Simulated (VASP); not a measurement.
# BPt (I4/mmm) in VASP: a series of runs, part 2 of 2

VASP 6.6.1. The steps go on from the part before.

**4. Relaxation of cell and atoms, PBE**

File INCAR:

```
ALGO = Normal ; EDIFF = 1E-6
EDIFFG = -0.02 ; ENCUT = 600
GGA = PE ; IBRION = 2
ISIF = 3 ; ISMEAR = 0
LASPH = T ; LCHARG = F
LREAL = F ; LWAVE = F
NELM = 100 ; NSW = 60
PREC = Accurate ; SIGMA = 0.05
```

File KPOINTS:

```
k-points
0
Gamma
  12 12 12
```

File POSCAR:

```
BPt
1.0
   -1.6113195500      1.6113195500      2.2516265200
    1.6113195500     -1.6113195500      2.2516265200
    1.6113195500      1.6113195500     -2.2516265200
B Pt
1 1
Direct
    0.5000000000      0.5000000000      0.0000000000
    0.0000000000      0.0000000000      0.0000000000
```

Potentials or basis: VASP PAW PBE potentials, release 64 (B, Pt).

Started as:

```console
$ cat potpaw_PBE.64/B/POTCAR potpaw_PBE.64/Pt/POTCAR > POTCAR
$ mpirun -np 1 vasp_std > vasp.out
```

OUTCAR:

```text
EDIFF = 1E-6
   EDIFFG = -0.02
   ENCUT = 600
   GGA = PE
   IBRION = 2
   ISIF = 3
   ISMEAR = 0
   LASPH = T
   LREAL = F
   NELM = 100
   NSW = 60
   PREC = Accurate

 ion  position               nearest neighbor table
   1  0.500  0.500  0.000-   2 2.25   2 2.25   2 2.28   2 2.28   2 2.28   2 2.28
   2  0.000  0.000  0.000-   1 2.25   1 2.25   1 2.28   1 2.28   1 2.28   1 2.28

  LATTYP: Found a body centered tetragonal cell.
 ALAT       =     3.2226391000
 C/A-ratio  =     1.3973805010

  Lattice vectors:

 A1 = (  -1.6113195500,   1.6113195500,   2.2516265200)
 A2 = (   1.6113195500,  -1.6113195500,   2.2516265200)
 A3 = (   1.6113195500,   1.6113195500,  -2.2516265200)

Analysis of symmetry for initial positions (statically):
=====================================================================
 Subroutine PRICEL returns:
 Original cell was already a primitive cell.

 Routine SETGRP: Setting up the symmetry group for a
 body centered tetragonal supercell.

 Subroutine GETGRP returns: Found 16 space group operations
 (whereof 16 operations were pure point group operations)
 out of a pool of 16 trial point group operations.

The static configuration has the point symmetry D_4h.

Analysis of symmetry for dynamics (positions and initial velocities):
=====================================================================
 Subroutine PRICEL returns:
 Original cell was already a primitive cell.

 Routine SETGRP: Setting up the symmetry group for a
 body centered tetragonal supercell.

 Subroutine GETGRP returns: Found 16 space group operations
 (whereof 16 operations were pure point group operations)
 out of a pool of 16 trial point group operations.

The dynamic configuration has the point symmetry D_4h.

 Subroutine INISYM returns: Found 16 space group operations
 (whereof 16 operations are pure point group operations),
 and found     1 'primitive' translations

----------------------------------------------------------------------------------------

                                     Primitive cell

  volume of cell :      23.3840

  direct lattice vectors                    reciprocal lattice vectors
    -1.611319550  1.611319550  2.251626520     0.000000000  0.310304682  0.222061694
     1.611319550 -1.611319550  2.251626520     0.310304682  0.000000000  0.222061694
     1.611319550  1.611319550 -2.251626520     0.310304682  0.310304682  0.000000000

  length of vectors
     3.203517343  3.203517343  3.203517343     0.381576194  0.381576194  0.438837089

  position of ions in fractional coordinates (direct lattice)
     0.500000000  0.500000000  0.000000000
     0.000000000  0.000000000  0.000000000

  ion indices of the primitive-cell ions
   primitive index   ion index
                 1           1
                 2           2

----------------------------------------------------------------------------------------

 KPOINTS: k-points

Automatic generation of k-mesh.
 Grid dimensions read from file:
 generate k-points for:   12   12   12

 Generating k-lattice:

[... 51 lines left out ...]
 SYSTEM =  unknown system
   PREC   = accura    normal or accurate (medium, high low for compatibility)
   ISTART =      0    job   : 0-new  1-cont  2-samecut
   ICHARG =      2    charge: 1-file 2-atom 10-const
   ISPIN  =      1    spin polarized calculation?
   LNONCOLLINEAR =      F non collinear calculations
   LSORBIT =      F    spin-orbit coupling
   LASPH  =      T    aspherical Exc in radial PAW
   ENCUT  =  600.0 eV  44.10 Ry    6.64 a.u.   6.40  6.40  6.40*2*pi/ulx,y,z
   NELM   =    100;   NELMIN=  2; NELMDL= -5     # of ELM steps
   EDIFF  = 0.1E-05   stopping-criterion for ELM
   LREAL  =      F    real-space projection
   EDIFFG = -.2E-01   stopping-criterion for IOM
   NSW    =     60    number of steps for IOM
   IBRION =      2    ionic relax: 0-MD 1-quasi-New 2-CG
   NFREE  =      1    steps in history (QN), initial steepest desc. (CG)
   ISIF   =      3    stress and relaxation
   ISYM   =      2    0-nonsym 1-usesym 2-fastsym
   POTIM  = 0.5000    time-step for ionic-motion
   TEBEG  =    0.0;   TEEND  =   0.0 temperature during run
   PSTRESS=    0.0 pullay stress
   NELECT =      13.0000    total number of electrons
   NUPDOWN=      -1.0000    fix difference up-down
   EMIN   =  10.00;   EMAX   =-10.00  energy-range for DOS
   EFERMI =   0.00;   METHOD = LEGACY
   ISMEAR =     0;   SIGMA  =   0.05  broadening in eV -4-tet -1-fermi 0-gaus
   EFERMI_NEDOS =   21; number of points for ismear=-14 and -15
   IALGO  =     38    algorithm
   IMIX   =      4    mixing-type and parameters
     AMIX     =   0.40;   BMIX     =  1.00
     AMIX_MAG =   1.60;   BMIX_MAG =  1.00
  volume/ion in A,a.u.               =      11.69        78.90
  Fermi-wavevector in a.u.,A,eV,Ry     =   1.346117  2.543792 24.654168  1.812030
  Thomas-Fermi vector in A             =   2.473975
   LORBIT       =      0    0 simple, 1 ext, 2 COOP (PROOUT), +10 PAW based schemes
   GGA     = PE    functional components
   LHFCALC =     F    Hartree Fock is set to
   AEXX    =    0.0000 exact exchange contribution
   IVDW    =     0    specifies the selected vdW correction
   LEPSILON=     F    determine dielectric tensor
   LRPA    =     F    only Hartree local field effects (RPA)
 conjugate gradient relaxation of ions
 non-spin polarized calculation
 Gauss-broadening in eV      SIGMA  =   0.05
  energy-cutoff  :      600.00
  volume of cell :       23.38
 maximum number of plane-waves:       801
 NGX is ok and might be reduce to    28
   NGX = 13   NGY = 13   NGZ = 13

--------------------------------------- Ionic step        1  -------------------------------------------

 number of electron      12.9999999 magnetization

 Free energy of the ion-electron system (eV)
  ---------------------------------------------------
  ext. energy  EPLUGINS =         0.00000000
  ---------------------------------------------------
  free energy    TOTEN  =       -12.20441977 eV

  energy without entropy =      -12.20283147  energy(sigma->0) =      -12.20362562

------------------------ aborting loop because EDIFF is reached ----------------------------------------

  FORCE on cell =-STRESS in cart. coord.  units (eV):
  Direction    XX          YY          ZZ          XY          YZ          ZX
  --------------------------------------------------------------------------------------
  -------------------------------------------------------------------------------------
  Total       -0.2472898     -0.2472898      0.1231872      0.0000000      0.0000000      0.0000000
  in kB      -16.9432647    -16.9432647      8.4402714      0.0000000      0.0000000      0.0000000
  external PRESSURE =      -8.4820860 kB  Pullay stress =       0.0000000 kB
[... 131 lines left out ...]
--------------------------------------- Ionic step        5  -------------------------------------------

 number of electron      12.9999999 magnetization

 Free energy of the ion-electron system (eV)
  ---------------------------------------------------
  ext. energy  EPLUGINS =         0.00000000
  ---------------------------------------------------
  free energy    TOTEN  =       -12.20614148 eV

  energy without entropy =      -12.20457316  energy(sigma->0) =      -12.20535732

 E-fermi :   9.7597     XC(G=0): -12.7439

 val. band max:        9.7577108871   @ k =  -0.1667   0.3333   0.1667
 cond. band min:       9.7824844671   @ k =   0.3333   0.3333   0.1667
 fundamental gap:      0.0247735800
 Fermi energy:         9.7597039752

 k-point     1 :       0.0000    0.0000    0.0000
  band No.  band energies     occupation
      1      -2.8395      2.00000
      2       5.5291      2.00000
      3       5.5291      2.00000
      4       5.5297      2.00000
      5       6.1391      2.00000
      6       6.1394      2.00000
      7      11.9193      0.00000
      8      11.9195      0.00000
      9      11.9195      0.00000
     10      20.9818      0.00000
[... 287 lines left out ...]
 k-point    24 :      -0.4167    0.1667    0.0000
  band No.  band energies     occupation
      1       0.2545      2.00000
      2       3.0906      2.00000
      3       4.2824      2.00000
      4       4.6560      2.00000
      5       6.9537      2.00000
      6       7.4102      2.00000
      7       9.7328      1.55370
      8      13.8161      0.00000
      9      15.8759      0.00000
     10      19.6333      0.00000

 [... further k-points ...]

------------------------ aborting loop because EDIFF is reached ----------------------------------------

  FORCE on cell =-STRESS in cart. coord.  units (eV):
  Direction    XX          YY          ZZ          XY          YZ          ZX
  --------------------------------------------------------------------------------------
  -------------------------------------------------------------------------------------
  Total        0.0007656      0.0007656      0.0006021      0.0000000      0.0000000      0.0000000
  in kB        0.0526582      0.0526582      0.0414093      0.0000000      0.0000000      0.0000000
  external PRESSURE =       0.0489086 kB  Pullay stress =       0.0000000 kB
[... 17 lines left out ...]
  FREE ENERGIE OF THE ION-ELECTRON SYSTEM (eV)
  ---------------------------------------------------
  free  energy   TOTEN  =       -12.2061414780 eV

  energy  without entropy=      -12.2045731570  energy(sigma->0) =      -12.20535732

 reached required accuracy - stopping structural energy minimisation
```

OSZICAR:

```text
N       E                     dE             d eps       ncg     rms          rms(c)
DAV:   1     0.558964730844E+02    0.55896E+02   -0.69749E+03  3340   0.129E+03
DAV:   2    -0.117324034222E+02   -0.67629E+02   -0.64241E+02  3694   0.234E+02
[... 35 lines left out ...]
   4 F= -.12206086E+02 E0= -.12205302E+02  d E =-.375825E-03
       N       E                     dE             d eps       ncg     rms          rms(c)
DAV:   1    -0.122064551671E+02   -0.36903E-03   -0.13088E-02  3394   0.107E+00    0.108E-01
DAV:   2    -0.122061970567E+02    0.25811E-03   -0.95447E-04  3512   0.289E-01    0.420E-02
DAV:   3    -0.122061543699E+02    0.42687E-04   -0.53329E-05  3526   0.663E-02    0.222E-02
DAV:   4    -0.122061413038E+02    0.13066E-04   -0.33395E-05  3506   0.504E-02    0.407E-03
DAV:   5    -0.122061414780E+02   -0.17422E-06   -0.91334E-07  1856   0.100E-02
   5 F= -.12206141E+02 E0= -.12205357E+02  d E =-.431317E-03
```

Run time: 2.5 min. Hardware: 1 thread of Intel Xeon Platinum 8375C at 2.90GHz (Ice Lake), shared host; peak memory 0.21 GiB.

What came out:

| Quantity | Value |
| --- | --- |
| Free energy | -12.2061 eV |
| Relaxed volume | 11.65 Å³/atom |
| Relaxed cell | a = 3.206 Å, b = 3.206 Å, c = 3.206 Å, α = 120.00°, β = 120.00°, γ = 90.00° |
| Space group after relaxing (to 0.05 Å) | Fm-3m (No. 225) |
| Energy gained by relaxing | 0.9 meV/atom |
| Ionic steps | 5 |
| Pressure after relaxing | 0.0 GPa |
| Band gap on the k mesh | none (metal or under the smearing width) |

The path:
```csv
step,energy change (eV),largest force (eV/Å),pressure (GPa),volume (Å³)
1,0.0000,0.0000,-0.85,23.38
2,-0.0012,0.0000,1.26,23.17
3,-0.0013,0.0000,0.74,23.22
4,-0.0017,0.0000,-0.26,23.32
5,-0.0017,0.0000,0.00,23.29
```

Final structure:
```
CELL_PARAMETERS angstrom
-1.60288 1.60288 2.26668
1.60288 -1.60288 2.26668
1.60288 1.60288 -2.26668
ATOMIC_POSITIONS crystal
B 0.50000 0.50000 0.00000
Pt 0.00000 0.00000 0.00000
```

**5. Relaxation of the atoms, LDA**

File INCAR:

```
SYSTEM = BPt
ALGO     = Normal         ! electronic algorithm
EDIFF    = 1E-6           ! SCF threshold, eV
EDIFFG   = -0.02          ! ionic threshold
ENCUT    = 520            ! plane-wave cutoff, eV
GGA      = CA             ! functional
IBRION   = 2              ! ionic algorithm
ISIF     = 2              ! what is computed and relaxed
ISMEAR   = 0              ! smearing method
LASPH    = .TRUE.         ! aspherical terms in the spheres
LCHARG   = .FALSE.        ! write CHGCAR
LREAL    = .FALSE.        ! projectors in reciprocal space
LWAVE    = .FALSE.        ! write WAVECAR
NELM     = 100            ! most SCF steps
NSW      = 60             ! ionic steps
PREC     = Accurate       ! precision mode
SIGMA    = 0.05           ! smearing width, eV
```

File KPOINTS:

```
k-points
0
G
  12 12 12
  0 0 0
```

POSCAR is that of step 4.

Potentials or basis: VASP PAW LDA potentials, release 64 (B, Pt).

Started as:

```console
$ cat potpaw_LDA.64/B/POTCAR potpaw_LDA.64/Pt/POTCAR > POTCAR
$ mpirun -np 1 vasp_std > vasp.out
```

Wall time 28 s (1 thread of Intel Xeon Platinum 8375C at 2.90GHz (Ice Lake), shared host); peak memory 0.16 GiB.

The run converged. Its results:

```yaml
Free_energy: -14.3229 eV
Pressure_after_relaxing: -11.6 GPa
Band_gap_on_the_k_mesh: none (metal or under the smearing width)
```

Stress tensor (GPa, compression positive):
```
-12.34   0.00   0.00
  0.00 -12.34   0.00
  0.00   0.00 -10.10
```

Final structure:
```xyz
2
Lattice="-1.6113 1.6113 2.2516 1.6113 -1.6113 2.2516 1.6113 1.6113 -2.2516" Properties=species:S:1:pos:R:3 pbc="T T T"
B     0.0000    0.0000    2.2516
Pt    0.0000    0.0000    0.0000
```

Levels at points of the mesh, in eV from the Fermi level:
| k point | band 2 | band 3 | band 4 | band 5 | band 6 | band 7 | band 8 | band 9 | band 10 |
| --- | --- | --- | --- | --- | --- | --- | --- | --- | --- |
| (0.00, 0.00, 0.00) | -4.25 | -4.25 | -4.14 | -3.67 | -3.63 | 2.12 | 2.14 | 2.14 | 11.23 |
| (0.50, 0.00, 0.00) | -7.15 | -5.97 | -5.97 | -2.35 | -2.31 | -0.65 | 7.33 | 7.36 | 7.50 |
| (0.50, 0.50, 0.00) | -5.81 | -4.47 | -2.78 | -1.80 | -1.76 | -0.35 | -0.28 | 1.27 | 6.84 |
| (0.50, 0.50, 0.50) | -5.79 | -4.38 | -2.74 | -1.79 | -1.79 | -0.41 | -0.41 | 1.43 | 6.67 |

Caveat: the relaxation stopped at its first step, so nothing moved.

**6. The reference run**

An earlier run on the cell as given: functional PBE; potentials or basis VASP PAW PBE potentials, release 64 (B, Pt); cutoff 520 eV; k mesh 12 × 12 × 12; occupations fermi-dirac, width 0.05 eV; no spin polarisation.

* Pressure: -0.9 GPa
* Band gap on the k mesh: none (metal or under the smearing width)

**7. Summary**

| task | level | potentials or basis | cell | k mesh | cutoff (eV) | smearing | optimiser | grid for exact exchange (PRECFOCK) | exchange at q = 0 | mesh quality | gap on the mesh (eV) | pressure (GPa) | relaxed volume (Å³/atom) |
| --- | --- | --- | --- | --- | --- | --- | --- | --- | --- | --- | --- | --- | --- |
| relaxation of the atoms | r2SCAN | VASP PAW PBE potentials, release 64 (B, Pt) | atoms relaxed from: atoms moved at random, drawn with an rms of 0.02 Å | 9 × 9 × 9 | 520 | gaussian 0.05 eV | vasp | - | - | not flagged | none | 4.9 | - |
| relaxation of cell and atoms | r2SCANh | VASP PAW PBE potentials, release 64 (B, Pt) | relaxed | 6 × 6 × 6 | 600 | gaussian 0.05 eV | - | Fast | truncated | coarse | none | 0.1 | 11.37 |
| relaxation of cell and atoms | PBE | VASP PAW PBE potentials, release 64 (B, Pt) | relaxed | 12 × 12 × 12 | 600 | gaussian 0.05 eV | - | - | - | not flagged | none | 0.0 | 11.65 |
| relaxation of the atoms | LDA | VASP PAW LDA potentials, release 64 (B, Pt) | atoms relaxed | 12 × 12 × 12 | 520 | gaussian 0.05 eV | - | - | - | not flagged | none | -11.6 | - |
| single point | PBE | VASP PAW PBE potentials, release 64 (B, Pt) | as given | 12 × 12 × 12 | 520 | fermi-dirac 0.05 eV | - | - | - | not flagged | none | -0.9 | - |

Alike in all rows: no spin polarisation.

Caveats: some runs use coarse meshes; the PAW data sets were made with another functional, which shifts forces and pressure a little (some runs); the relaxation stopped at its first step, so nothing moved (some runs).

Absolute energies hang on the potentials; compare differences alone.
